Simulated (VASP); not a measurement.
TlF (strained zincblende), PBE single-point calculation: the unnamed code's output and VASP's

```
Tl F
1.0
     0.00000    3.05809    2.92060
     3.05809    0.00000    2.92060
     3.05809    3.05809    0.00000
Tl F
1 1
Cartesian
  0.0000 0.0000 0.0000
  1.5290 1.5290 1.4603
```

The unnamed code printed

```
SCF 1 converged in 6 iterations: F = -12253.078439 eV  dr2 = 2.18e-8
  greatest PAW one-centre occupation: 0.967 electrons in one spin orbital (limit 2), on the Tl atom at site 0 (counted from 0), in its partial waves of l = 2
NSCF: frozen V_eff on 7 k-points
SCF converged after 6 iterations
Free energy (F): -12253.078439 eV
Harris-Foulkes:  -12253.078439 eV  (|F-HF|=4.01e-9)
Internal energy: -12253.078439 eV  (E = F + TS)
E sigma→0 (E₀):  -12253.078439 eV
Fermi energy:    4.637283 eV
--- Per-component energies (eV) ---
  E_band       = -91.178182
  E_kinetic    = 537.999420
  E_local      = -1838.048898  (includes V_loc(G=0)·N_el)
  E_nonlocal   = 391.336026
  E_hartree    = 698.598498
  E_xc         = -311.147164
  E_vxc        = -244.681913  (∫ρ·V_xc dr)
  E_paw        = -10362.207867  (= ΣΔE_a)
  E_vpaw       = -334.987102  (= ΣTr[D̂ρ^β])
  E_aug_tail   = 0.002075  (compensation charges beyond the density's cutoff)
  E_ewald      = -1369.610530
  E_smearing   = -0.000000  (= −TS)
  E_closure    = 0.000000  (closes the sum)
  Σ components = -12253.078439   (vs F -12253.078439, Δ=0.00e0)
--- Forces (eV/Å), atoms counted from 1 ---
  atom   1  Tl    -0.00000000    -0.00000000    -0.00000000
  atom   2  F      0.00000000    -0.00000000    -0.00000000
  max |Σ_I F_I| component: 8.33e-17 eV/Å
--- Stress (GPa, compression-positive) ---
        1.673680      -0.000000       0.000000
       -0.000000       1.673680      -0.000000
       -0.000000      -0.000000       1.645811
  P = ⅓ Tr σ = 1.6644 GPa (16.644 kbar)
--- Band table (eV; the first three rows and the last of 59) ---
  k-point 0: bands = ["-17.7585", "-6.1663", "-6.1663", "-6.1375", "-6.0368", "-6.0335", "-0.8316", "0.9029", "0.9029", "0.9538", "10.7203", "10.8207", "10.8207", "13.0178"]
  k-point 1: bands = ["-17.7546", "-6.1558", "-6.1489", "-6.1248", "-6.0356", "-6.0345", "-0.9175", "0.8755", "0.9095", "1.0987", "9.5702", "10.7720", "10.7738", "14.0208"]
  k-point 2: bands = ["-17.7451", "-6.1379", "-6.1212", "-6.0810", "-6.0298", "-6.0251", "-1.1063", "0.8088", "0.8515", "1.5263", "7.9753", "10.6486", "10.7819", "14.0945"]
  k-point 58: bands = ["-17.7223", "-6.1274", "-6.0077", "-6.0077", "-6.0031", "-5.9858", "-1.1517", "0.4094", "0.4094", "3.0967", "6.1901", "9.7410", "9.7410", "11.2209"]
```

The two codes use different PAW datasets and cutoffs. VASP's cell holds 20 valence electrons and the unnamed code's 20. The unnamed code's stress includes a Pulay correction; VASP's doesn't.

Task: What does VASP give for the same cell and level of theory?

Result: gap between bands v and c 2.98 eV; least direct gap 2.98 eV; pressure 1.5 GPa.

From OUTCAR

```
k-points           NKPTS =     59   k-points in BZ     NKDIM =     59   number of bands    NBANDS=     17

   NELECT =      20.0000    total number of electrons

   dimension x,y,z NGX =    32 NGY =   32 NGZ =   32
   dimension x,y,z NGXF=    64 NGYF=   64 NGZF=   64

  energy-cutoff  :      520.00
  volume of cell :       54.63
      direct lattice vectors                 reciprocal lattice vectors
     0.000000000  3.058086612  2.920595376    -0.163500928  0.163500928  0.171197970
     3.058086612  0.000000000  2.920595376     0.163500928 -0.163500928  0.171197970
     3.058086612  3.058086612  0.000000000     0.163500928  0.163500928 -0.171197970

 k-points in reciprocal lattice and weights: KPOINTS created by Atomic Simulation Env
   0.00000000  0.00000000  0.00000000       0.002
   0.12500000  0.00000000  0.00000000       0.016
   0.25000000  0.00000000  0.00000000       0.016
   0.37500000 -0.00000000  0.00000000       0.016
   0.50000000  0.00000000  0.00000000       0.008
   0.12500000  0.12500000  0.00000000       0.004
   0.25000000  0.12500000  0.00000000       0.016
   0.37500000  0.12500000  0.00000000       0.016
   ...

 E-fermi :   1.1158

 k-point     1 :       0.0000    0.0000    0.0000
  band No.  band energies     occupation
      1     -20.2351      2.00000
      2      -8.6424      2.00000
      3      -8.6424      2.00000
      4      -8.6129      2.00000
      5      -8.5128      2.00000
      6      -8.5103      2.00000
      7      -3.3224      2.00000
      8      -1.5723      2.00000
      9      -1.5723      2.00000
     10      -1.5212      2.00000
     11       8.2362      0.00000
     12       8.3372      0.00000
     13       8.3372      0.00000
     14      10.5278      0.00000
     15      14.0865      0.00000
     16      14.0865      0.00000
     17      14.6430      0.00000

 k-point     2 :       0.1250    0.0000    0.0000
  band No.  band energies     occupation
      1     -20.2314      2.00000
      2      -8.6319      2.00000
      3      -8.6250      2.00000
      4      -8.6004      2.00000
      5      -8.5117      2.00000
      6      -8.5112      2.00000
      7      -3.4068      2.00000
      8      -1.5999      2.00000
      9      -1.5657      2.00000
     10      -1.3783      2.00000
     11       7.0857      0.00000
     12       8.2883      0.00000
     13       8.2904      0.00000
     14      11.5340      0.00000
     15      13.5373      0.00000
     16      13.8782      0.00000
     17      14.3545      0.00000

 k-point     3 :       0.2500    0.0000    0.0000
  band No.  band energies     occupation
      1     -20.2221      2.00000
      2      -8.6140      2.00000
      3      -8.5972      2.00000
      4      -8.5569      2.00000
      5      -8.5064      2.00000
      6      -8.5012      2.00000
      7      -3.5931      2.00000
      8      -1.6667      2.00000
      9      -1.6239      2.00000
     10      -0.9540      2.00000
     11       5.4920      0.00000
     12       8.1657      0.00000
     13       8.2985      0.00000
     14      11.6148      0.00000
     15      13.5638      0.00000
     16      13.9132      0.00000
     17      14.3395      0.00000

 k-point     4 :       0.3750   -0.0000    0.0000
  band No.  band energies     occupation
      1     -20.2126      2.00000
      2      -8.6076      2.00000
      3      -8.5902      2.00000
      4      -8.4978      2.00000
      5      -8.4877      2.00000
      6      -8.4783      2.00000
      7      -3.7692      2.00000
      8      -1.7339      2.00000
      9      -1.6836      2.00000
     10      -0.4867      2.00000
     11       4.3395      0.00000
     12       8.0282      0.00000
     13       8.2825      0.00000
     14      11.2726      0.00000
     15      13.3966      0.00000
     16      13.7838      0.00000
     17      14.3603      0.00000

 k-point     5 :       0.5000    0.0000    0.0000
  band No.  band energies     occupation
      1     -20.2086      2.00000
      2      -8.6076      2.00000
      3      -8.5907      2.00000
      4      -8.4804      2.00000
      5      -8.4664      2.00000
      6      -8.4658      2.00000
      7      -3.8415      2.00000
      8      -1.7619      2.00000
      9      -1.7083      2.00000
     10      -0.2674      2.00000
     11       3.9024      0.00000
     12       7.9686      0.00000
     13       8.2682      0.00000
     14      11.1551      0.00000
     15      13.3537      0.00000
     16      13.7582      0.00000
     17      14.1447      0.00000

 ...

  Total        0.5234710      0.5234710      0.5142169      0.0000000     -0.0000000      0.0000000
  in kB       15.3533198     15.3533198     15.0818979      0.0000000     -0.0000000      0.0000000
  external PRESSURE =      15.2628458 kB  Pullay stress =       0.0000000 kB

 POSITION                                       TOTAL-FORCE (eV/Angst)
 -----------------------------------------------------------------------------------
      0.00000      0.00000      0.00000        -0.000000     -0.000000      0.000000
      1.52904      1.52904      1.46030         0.000000      0.000000     -0.000000
 -----------------------------------------------------------------------------------
    total drift:                               -0.000000     -0.000000     -0.000000

  FREE ENERGIE OF THE ION-ELECTRON SYSTEM (eV)
  ---------------------------------------------------
  free  energy   TOTEN  =        -7.4015089852 eV

  energy  without entropy=       -7.4015089852  energy(sigma->0) =       -7.40150899
```

Timing: the PBE single point behind this (2 atoms in its input) took 31 s (wall time) on one MPI rank of Intel Xeon Platinum 8488C. The command was `mpirun -np 1 vasp_std`. The host was shared with other jobs.
